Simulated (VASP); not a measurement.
These are LDA (Ceperley-Alder, Perdew-Zunger), VASP's LDA PAW potentials (set 64) (plane waves; VASP) values and carry that method's errors.

The input files of a VASP run:

KPOINTS:
```
Automatic
0
G
  6 6 6
```

POSCAR:
```
CsPbBr3
1
    5.0011112898    -0.0000000000     0.0000000000
    0.0000000000     5.0011112898    -0.0000000000
   -0.0000000000    -0.0000000000     5.0011112898
Cs Pb Br
1 1 3
Direct
  0.0000000000   0.0000000000   0.0000000000
  0.5000000000   0.5000000000   0.5000000000
  0.5000000000   0.0000000000   0.5000000000
  0.0000000000   0.5000000000   0.5000000000
  0.5000000000   0.5000000000   0.0000000000
```

INCAR:
```
ALGO = Normal
EDIFF = 1E-6
EDIFFG = -0.02
ENCUT = 500
IBRION = 2
ISIF = 3
ISMEAR = 1
LASPH = .TRUE.
LCHARG = .FALSE.
LMAXMIX = 4
LREAL = .FALSE.
LWAVE = .FALSE.
NELM = 100
NSW = 40
PREC = Accurate
PSTRESS = 300
SIGMA = 0.1
SYSTEM = CsPbBr3
```

POTCAR, in this order: Cs_sv Pb_d Br (LDA.64 set). Program: vasp_std.

Unless said otherwise, spin-orbit coupling is left out, though it shifts the bands of the heavy elements here.

Estimate the energy per atom (σ→0) and band gap (on the k-mesh).

```yaml
energy per atom (σ→0): -2.725 eV/atom
band gap (on the k-mesh): none (metal, semimetal or under 0.01 eV)
```

**OSZICAR**
```
...
DAV:   7    -0.136319486421E+02    0.39113E-01   -0.42340E-01  1604   0.425E+00    0.706E-01
DAV:   8    -0.136236998464E+02    0.82488E-02   -0.83811E-02  1532   0.272E+00    0.309E-01
DAV:   9    -0.136235697002E+02    0.13015E-03   -0.45184E-03  1540   0.740E-01    0.410E-02
DAV:  10    -0.136235716537E+02   -0.19536E-05   -0.22849E-04  1456   0.113E-01    0.193E-02
DAV:  11    -0.136235765048E+02   -0.48511E-05   -0.34823E-05  1654   0.457E-02    0.161E-02
DAV:  12    -0.136235744168E+02    0.20880E-05   -0.66448E-06  1296   0.242E-02    0.238E-03
DAV:  13    -0.136235743336E+02    0.83184E-07   -0.21225E-06   884   0.145E-02
   1 F= 0.97976843E+01 E0= 0.97976014E+01  d E =0.979768E+01
```

The compound is CsPbBr3 in the cubic perovskite structure, the ideal cubic form; the compound distorts at low or room temperature. It was relaxed first under an external pressure of 30 GPa, with the cubic symmetry kept, so distorted phases were not tried. The F and E0 on the last line of OSZICAR include the pressure-volume term (they are enthalpies); the energy per atom leaves it out.
